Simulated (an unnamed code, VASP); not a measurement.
BePt: VASP beside the unnamed code

File INCAR:

```
SYSTEM = BePt
PREC = Accurate
ENCUT = 600
EDIFF = 1E-7
ISMEAR = 0
SIGMA = 0.1
LREAL = .FALSE.
LASPH = .TRUE.
NELM = 80
ALGO = Normal
ISIF = 3
LWAVE = .FALSE.
LCHARG = .FALSE.
GGA = PE
IBRION = 2
NSW = 100
EDIFFG = -0.01
```

File KPOINTS:

```
Automatic mesh
0
G
  20 20 20
  0 0 0
```

Contents of POSCAR:

```
BePt
1.0
    0.0000000000      2.3365483051      2.3365483051
    2.3365483051      0.0000000000      2.3365483051
    2.3365483051      2.3365483051      0.0000000000
Be Pt
1 1
Direct
    0.0000000000      0.0000000000      0.0000000000
    0.5000000000      0.5000000000      0.5000000000
```

Input for the unnamed code:

```yaml
crystal:
  lattice:
    - [0.0, 2.3365483051, 2.3365483051]
    - [2.3365483051, 0.0, 2.3365483051]
    - [2.3365483051, 2.3365483051, 0.0]
  atoms:
    - { symbol: Be, position: [0.0, 0.0, 0.0] }
    - { symbol: Pt, position: [0.5, 0.5, 0.5] }
basis:
  ecutwfc: 420
kpoints:
  mp_grid: { grid: [20, 20, 20] }
hamiltonian:
  xc: pbe
scf:
  occupations: { method: gaussian, width: 0.1 }
output:
  forces: true
  stress: true
  eigenvalues: true
relax:
  adjacent_minimum: "off"
  f_tol: 0.01
  max_steps: 80
  cell: { stress_tol: 0.05 }
```

Change from the starting cell: species swapped into the KBr type (Fm-3m, No. 225).

Alike in both runs: task relaxation of cell and atoms; functional PBE; k mesh 20 × 20 × 20; occupations gaussian, width 0.1 eV; no spin polarisation.

|  | VASP | unnamed code |
| --- | --- | --- |
| version | VASP 6.6.1 | unnamed code |
| potentials or method | VASP PAW PBE potentials, release 64 (Be, Pt) | scalar-relativistic, plane waves, PAW |
| plane-wave cutoff (eV) | 600 | 420 |
| valence electrons in the cell | 12 | 20 |

|  | VASP | unnamed code | unnamed code less VASP |
| --- | --- | --- | --- |
| gap on the k mesh at the Fermi level, each at its own relaxed structure (eV) | none | none | - |
| relaxed volume (Å³/atom) | 12.69 | 12.69 | -0.004 |
| relaxed cell length with the largest relative difference (Å) | 3.299 | 3.299 | -0.0003 |

A gap of «none» marks a metal or a gap that the smearing closes. The two sets of potentials don't hold the same shells in valence.

The runs have no spin-orbit coupling, so splittings on Pt are missing.

How long it took:

|  | VASP | unnamed code |
| --- | --- | --- |
| wall time | not given | 22 s |
| run on | 1 core | 1 thread |
| processor | AMD EPYC 9R45 (Zen 5) | Arm Neoverse V1 |
| launch command | `mpirun -np 1 vasp_std > vasp.out` | `dft run input.yaml --threads 1 --pin off --max-ram 2048MiB --backend cpu --events-out ev --progress --plain --runs-dir out` |

Each run was timed once on a host shared with other jobs, which can slow it. The unnamed code's time covers its whole relaxation, of 4 steps. The unnamed code was a development build.
